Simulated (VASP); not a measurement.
Calculation: PBEsol GGA, VASP's PBE PAW potentials (set 64) (plane waves; VASP 6.6.1).

Input for VASP

File POSCAR:
```
TiS2
3.3446180
  0.5000000222  -0.8660255473   0.0000000000
  0.5000000222   0.8660255473   0.0000000000
  0.0000000000   0.0000000000   1.6765188231
Ti S
1 2
Cart
  0.0000000000   0.0000000000   0.0000000000
  0.5000000222   0.2886757598   0.4275643840
  0.5000000222  -0.2886757598   1.2489544391
```

### INCAR
```
SYSTEM = TiS2
PREC = Accurate
ENCUT = 480
EDIFF = 1E-7
NELM = 100
ALGO = Normal
LREAL = .FALSE.
LASPH = .TRUE.
ISMEAR = 1
SIGMA = 0.1
GGA = PS
LMAXMIX = 4
LWAVE = .FALSE.
LCHARG = .FALSE.
ISIF = 2
```

### KPOINTS
```
Automatic mesh
0
Gamma
10 10 6
0 0 0
```

POTCAR, in this order: Ti_sv S (PBE.64 set). Program: vasp_std.

Output

### OUTCAR
```
 ion  position               nearest neighbor table
   1  0.000  0.000  0.000-   2 2.40   3 2.40   3 2.40   2 2.40   3 2.40   2 2.40
   2  0.333  0.667  0.255-   1 2.40   1 2.40   1 2.40
   3  0.667  0.333  0.745-   1 2.40   1 2.40   1 2.40
  LATTYP: Found a hexagonal cell.
 ALAT       =     3.3446184527
 C/A-ratio  =     1.6765185962
 Subroutine PRICEL returns:
 Original cell was already a primitive cell.
 Subroutine GETGRP returns: Found 12 space group operations
The static configuration has the point symmetry D_3d.
The dynamic configuration has the point symmetry D_3d.
 Subroutine INISYM returns: Found 12 space group operations
 Subroutine IBZKPT returns following result:
 Found     72 irreducible k-points:

 Following reciprocal coordinates:
            Coordinates               Weight
  0.000000  0.000000  0.000000      1.000000
  0.100000  0.000000  0.000000      6.000000
  0.200000  0.000000  0.000000      6.000000
  0.300000  0.000000  0.000000      6.000000
  0.400000  0.000000  0.000000      6.000000
  0.500000  0.000000  0.000000      3.000000
  0.100000  0.100000  0.000000      6.000000
...
```

OSZICAR:
```
       N       E                     dE             d eps       ncg     rms          rms(c)
DAV:   1     0.197330162941E+03    0.19733E+03   -0.11332E+04  2304   0.143E+03
DAV:   2    -0.434105659782E+01   -0.20167E+03   -0.19940E+03  2488   0.375E+02
DAV:   3    -0.241366143942E+02   -0.19796E+02   -0.19597E+02  3728   0.107E+02
DAV:   4    -0.246290291902E+02   -0.49241E+00   -0.49225E+00  2936   0.172E+01
DAV:   5    -0.246481546322E+02   -0.19125E-01   -0.19125E-01  3736   0.291E+00    0.155E+01
DAV:   6    -0.221769506138E+02    0.24712E+01   -0.38497E+01  3088   0.522E+01    0.107E+01
DAV:   7    -0.213936714845E+02    0.78328E+00   -0.18837E+01  3296   0.317E+01    0.572E+00
DAV:   8    -0.211929519539E+02    0.20072E+00   -0.34903E+00  2896   0.153E+01    0.262E+00
DAV:   9    -0.211374536256E+02    0.55498E-01   -0.43067E-01  3032   0.546E+00    0.617E-01
DAV:  10    -0.211375159259E+02   -0.62300E-04   -0.23081E-02  2776   0.136E+00    0.324E-01
DAV:  11    -0.211391424463E+02   -0.16265E-02   -0.19265E-02  3448   0.101E+00    0.330E-01
DAV:  12    -0.211374743299E+02    0.16681E-02   -0.86671E-03  3296   0.675E-01    0.709E-02
DAV:  13    -0.211374822140E+02   -0.78840E-05   -0.15931E-04  2600   0.104E-01    0.303E-02
DAV:  14    -0.211374705544E+02    0.11660E-04   -0.61058E-05  3696   0.529E-02    0.930E-03
DAV:  15    -0.211374701847E+02    0.36974E-06   -0.13938E-06  2456   0.112E-02    0.452E-03
DAV:  16    -0.211374701725E+02    0.12155E-07   -0.23936E-06  3336   0.994E-03    0.213E-03
DAV:  17    -0.211374701490E+02    0.23466E-07   -0.76223E-08  1600   0.236E-03
   1 F= -.21137470E+02 E0= -.21137401E+02  d E =-.207350E-03
```

File OUTCAR:
```
------------------------ aborting loop because EDIFF is reached ----------------------------------------
  FORCE on cell =-STRESS in cart. coord.  units (eV):
  Direction    XX          YY          ZZ          XY          YZ          ZX
  --------------------------------------------------------------------------------------
  Total       -0.0124825     -0.0124825      0.0007052      0.0000000     -0.0000000      0.0000000
  in kB       -0.3681577     -0.3681578      0.0208001      0.0000000     -0.0000000      0.0000000
  external PRESSURE =      -0.2385051 kB  Pullay stress =       0.0000000 kB
  volume of cell :       54.32
      direct lattice vectors                 reciprocal lattice vectors
     1.672309074 -2.896524634  0.000000000     0.298987793 -0.172620662  0.000000000
     1.672309074  2.896524634  0.000000000     0.298987793  0.172620662  0.000000000
     0.000000000  0.000000000  5.607315033     0.000000000  0.000000000  0.178338473
  FREE ENERGIE OF THE ION-ELECTRON SYSTEM (eV)
  ---------------------------------------------------
  free  energy   TOTEN  =       -21.1374701490 eV

  energy  without entropy=      -21.1372627987  energy(sigma->0) =      -21.13740103
```
(Selected blocks of OUTCAR.)

Without a dispersion term in the relaxation, distances and binding between the weakly bound layers, chains or molecules are unreliable, and so is what depends on them.

The compound is TiS2 in the 1T layered structure. It was relaxed first, which changed the volume by -5 %.
